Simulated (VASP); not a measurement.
A run of VASP 6.6.1 is set up as follows.

The input INCAR:

```
SYSTEM = CSO
PREC     = Accurate       ! precision mode
ENCUT    = 520            ! plane-wave cutoff, eV
EDIFF    = 1E-7           ! SCF threshold, eV
ISMEAR   = -1             ! smearing method
SIGMA    = 0.05           ! smearing width, eV
LREAL    = Auto         
LASPH    = .TRUE.         ! aspherical terms in the spheres
NELM     = 100            ! most SCF steps
ALGO     = Fast           ! electronic algorithm
ISIF     = 2              ! what is computed and relaxed
LWAVE    = .FALSE.        ! write WAVECAR
LCHARG   = .FALSE.        ! write CHGCAR
GGA      = PE             ! functional
IVDW     = 12             ! dispersion correction
NBANDS   = 82             ! bands
```

KPOINTS

```
Automatic mesh
0
G
  1 1 1
  0 0 0
```

File POSCAR:

```
CSO
1.0
    8.7241410000      0.0000000000      0.0000000000
    0.0000000000      8.7241410000      0.0000000000
    0.0000000000      0.0000000000      8.7241410000
O C S
8 8 8
Direct
    0.8313597866     -0.1744928240      0.4440322549
    1.0821466549      0.4259559766      0.8193586050
    0.0220422847      0.5708986134      0.1637754365
    0.1362999521      1.0000640751      0.0529565031
    0.6805139899      0.2288133582      0.3323421756
    0.3033192609      0.8569095800      0.6040938586
    0.7374250370      0.7090096320      0.7031867092
    0.4714160397      0.4209468875      0.6847207077
    0.9021862439     -0.0725687492      0.4919796688
    0.9908941178      0.3502121298      0.8882937587
    0.0883181507      0.4931029886      0.2467635496
    0.2302690890      0.9508672544      0.1360477782
    0.6505626170      0.3597947351      0.3375575888
    0.3842555961      0.9373644924      0.6772242677
    0.7601550686      0.7418266165      0.8312336997
    0.4423128879      0.4817780914      0.8000787699
    0.9859308785      0.0716976032      0.5663250972
    0.8549495016      0.2606331099      0.9686455091
    0.1976355036      0.4044524269      0.3571010602
    0.3453749773      0.8720629343      0.2467291622
    0.5988096708      0.5314677972      0.3441484955
    0.4926444907      1.0463952841      0.7700013102
    0.7847305540      0.7989210628      0.9999494506
    0.3948698216      0.5673911048      0.9509474916
```

Potentials or basis: VASP PAW PBE potentials, release 64 (O, C, S).

Command:

```console
$ cat potpaw_PBE.64/O/POTCAR potpaw_PBE.64/C/POTCAR potpaw_PBE.64/S/POTCAR > POTCAR
$ mpirun -np 1 vasp_gam > vasp.out
```

**Question.** Predict the pressure.

**Answer.** -0.2 GPa.

**Question.** Estimate the largest force.

**Answer.** 3.001 eV/Å.

Stress tensor (GPa, compression positive):
```
-0.45 -0.79  0.60
-0.79 -0.39 -0.32
 0.60 -0.32  0.16
```

Caveat: the standard files for N, O and F lose accuracy on very short bonds.

The PBE+D3(BJ) single point behind this (24 atoms in its input) took 74 s on one MPI rank of AMD EPYC 9R45 (Zen 5). The host was shared, so the time is rough.
